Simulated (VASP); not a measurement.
# Mg₁₁Ge₆: nudged elastic band

Mg₁₁Ge₆, defect, 17 atoms in the cell. PBE, nudged elastic band; PAW potentials Ge_d, Mg (PBE set).

Path: a Mg atom hops into a neighbouring Mg vacancy; Moving images: 1; Length of the hop (Å): 3.189.

## Input

INCAR.step1:
```
SYSTEM = Mg11Ge6
  PREC = Normal
  ENCUT = 350
  EDIFF = 1E-6
  ISMEAR = 0
  SIGMA = 0.05
  LREAL = .FALSE.
  LASPH = .TRUE.
  NELM = 100
  ALGO = Normal
  LWAVE = .FALSE.
  LCHARG = .FALSE.
  ISYM = 0
  IBRION = 2
  NSW = 100
  ISIF = 2
  EDIFFG = -0.02
  POTIM = 0.5
  KPAR = 8
```

INCAR.step3, as INCAR.step1 but for:
```
- IBRION = 2
- ISIF = 2
- EDIFFG = -0.02
- POTIM = 0.5
+ IBRION = 1
+ POTIM = 0.3
+ EDIFFG = -0.05
+ SPRING = -5
+ IMAGES = 1
```

KPOINTS:
```
k-points
0
Gamma
  4 4 4
```

00/POSCAR:
```
Mg11Ge6
1.0
    0.0000000000      3.1890000000      3.1890000000
    6.3780000000      0.0000000000      6.3780000000
    9.5670000000      9.5670000000      0.0000000000
Ge Mg
6 11
Direct
    0.9975617100      0.9981801466      0.0028076382
    0.0025867670      0.9949064348      0.3350422080
    0.0025379015      0.0021270400      0.6636068600
    0.0008581630      0.5038882315      0.9968097519
    0.9967601791      0.5009365254      0.3348557459
    0.0011551772      0.4996192696      0.6661467086
    0.7531144637      0.3763225751      0.5803676919
    0.7504920245      0.3760945499      0.9155843340
    0.7511748815      0.8704574910      0.2522735060
    0.7548509134      0.8773917481      0.5785227936
    0.7473884636      0.8728650434      0.9198002270
    0.2251631694      0.1371758883      0.0917570558
    0.2564149044      0.1419174615      0.4011402293
    0.2494033624      0.1229708653      0.7517726919
    0.2544530038      0.6025749906      0.0952953328
    0.2582196578      0.6206109956      0.4141200444
    0.2478652576      0.6269607433      0.7500971806
```

01/POSCAR:
```
Mg11Ge6
1.0
    0.0000000000      3.1890000000      3.1890000000
    6.3780000000      0.0000000000      6.3780000000
    9.5670000000      9.5670000000      0.0000000000
Ge Mg
6 11
Direct
    1.0152880811      0.9911833023     -0.0043163500
    0.0156062362      0.9782953429      0.3373654568
    0.0154691858     -0.0059510869      0.6603155800
    0.0136913657      0.5069518309      0.9861976130
    1.0141313032      0.4941317352      0.3278209205
    0.0139462170      0.4912398685      0.6632072488
    0.7668657194      0.3692565137      0.5758900452
    0.7623601899      0.3600681682      0.9183309768
    0.7635965114      0.8755682407      0.2404496073
    0.7676953252      0.8674858709      0.5765376767
    0.7579937254      0.8698119378      0.9147963759
    0.0151439828      0.2426398808      0.1617820838
    0.2670460098      0.1252687789      0.4051848583
    0.2624972118      0.1160548882      0.7476173757
    0.2655758074      0.6097664713      0.0830574655
    0.2714539690      0.6154475452      0.4087367980
    0.2616391589      0.6177807114      0.7470262677
```

02/POSCAR:
```
Mg11Ge6
1.0
    0.0000000000      3.1890000000      3.1890000000
    6.3780000000      0.0000000000      6.3780000000
    9.5670000000      9.5670000000      0.0000000000
Ge Mg
6 11
Direct
    1.0326145145      0.9843468833     -0.0112931654
    0.0284151419      0.9813901505      0.3267790383
    0.0282360072     -0.0143215759      0.6573217275
    0.0269601199      0.4902962780      0.9885090936
    1.0319304908      0.4871636663      0.3206381349
    0.0268662020      0.4831518979      0.6599700405
    0.7800115919      0.3623640495      0.5717295681
    0.7730279476      0.3434113261      0.9223803834
    0.7749806381      0.8827414958      0.2282287763
    0.7814818057      0.8582927681      0.5734575086
    0.7712254033      0.8646646486      0.9094031523
   -0.1957872880      0.3481226614      0.2317941615
    0.2789117991      0.1092515653      0.4079262681
    0.2762613762      0.1089683714      0.7431445682
    0.2783041681      0.6148932650      0.0712159539
    0.2820442094      0.6123748702      0.4037449107
    0.2745158721      0.6078876786      0.7450498794
```

POSCAR.step1:
```
Mg11Ge6
1.0
    0.0000000000      3.1890000000      3.1890000000
    6.3780000000      0.0000000000      6.3780000000
    9.5670000000      9.5670000000      0.0000000000
Ge Mg
6 11
Direct
    0.0000000000      0.0000000000      0.0000000000
    0.0000000000      0.0000000000      0.3333333333
    0.0000000000      0.0000000000      0.6666666667
    0.0000000000      0.5000000000      0.0000000000
    0.0000000000      0.5000000000      0.3333333333
    0.0000000000      0.5000000000      0.6666666667
    0.7500000000      0.3750000000      0.5833333333
    0.7500000000      0.3750000000      0.9166666667
    0.7500000000      0.8750000000      0.2500000000
    0.7500000000      0.8750000000      0.5833333333
    0.7500000000      0.8750000000      0.9166666667
    0.2500000000      0.1250000000      0.0833333333
    0.2500000000      0.1250000000      0.4166666667
    0.2500000000      0.1250000000      0.7500000000
    0.2500000000      0.6250000000      0.0833333333
    0.2500000000      0.6250000000      0.4166666667
    0.2500000000      0.6250000000      0.7500000000
```

POSCAR.step2:
```
Mg11Ge6
1.0
    0.0000000000      3.1890000000      3.1890000000
    6.3780000000      0.0000000000      6.3780000000
    9.5670000000      9.5670000000      0.0000000000
Ge Mg
6 11
Direct
    0.0000000000      0.0000000000      0.0000000000
    0.0000000000      0.0000000000      0.3333333333
    0.0000000000      0.0000000000      0.6666666667
    0.0000000000      0.5000000000      0.0000000000
    0.0000000000      0.5000000000      0.3333333333
    0.0000000000      0.5000000000      0.6666666667
    0.7500000000      0.3750000000      0.5833333333
    0.7500000000      0.3750000000      0.9166666667
    0.7500000000      0.8750000000      0.2500000000
    0.7500000000      0.8750000000      0.5833333333
    0.7500000000      0.8750000000      0.9166666667
   -0.2500000000      0.3750000000      0.2500000000
    0.2500000000      0.1250000000      0.4166666667
    0.2500000000      0.1250000000      0.7500000000
    0.2500000000      0.6250000000      0.0833333333
    0.2500000000      0.6250000000      0.4166666667
    0.2500000000      0.6250000000      0.7500000000
```

Commands (each step's output is kept before the next begins):
```
cat potpaw_PBE.64/Ge_d/POTCAR potpaw_PBE.64/Mg/POTCAR > POTCAR
cp INCAR.step1 INCAR
cp POSCAR.step1 POSCAR
mpirun -np 8 vasp_std > vasp.out
cp POSCAR.step2 POSCAR
mpirun -np 8 vasp_std > vasp.out
# 00 and 02 hold the relaxed ends, the second shifted as a whole so that the mean position stays; the images between are interpolated (pair-distance (IDPP))
cp INCAR.step3 INCAR
mpirun -np 8 vasp_std > vasp.out
```

## Result

- Barrier (eV): 0.381
- Barrier of the reverse step (eV): 0.381
- Energy of the second end over the first (eV): 0.000
- Top of the path (share of its length): 0.50
- Length of the path (Å): 3.16
- Steps of the band: 15
- Ionic steps, all stages: 37
- Electronic steps, all stages: 244

Energy along the relaxed band:

| Image | Distance along the path (Å) | Energy above the first end (eV) | Slope along the path (eV/Å) | Largest force across the path (eV/Å) |
|---|---|---|---|---|
| 0 | 0.000 | 0.000 | relaxed end |  |
| 1 | 1.579 | 0.381 | -0.000 | 0.049 |
| 2 | 3.158 | 0.000 | relaxed end |  |

The cell is GeMg2 (18 atoms) with one Mg atom missing.

The two ends have the same energy within 0.01 eV.

Limits: the cell holds 17 atoms, so the vacancy or interstitial meets its own images and the barrier isn't that of a lone defect; the path is symmetric, so a single image sits on its top whatever the springs; on other paths one image isn't enough.

VASP 6.6.1 took 912 s on 8 cores (AMD EPYC 9R14 (Zen 4)), a shared host.
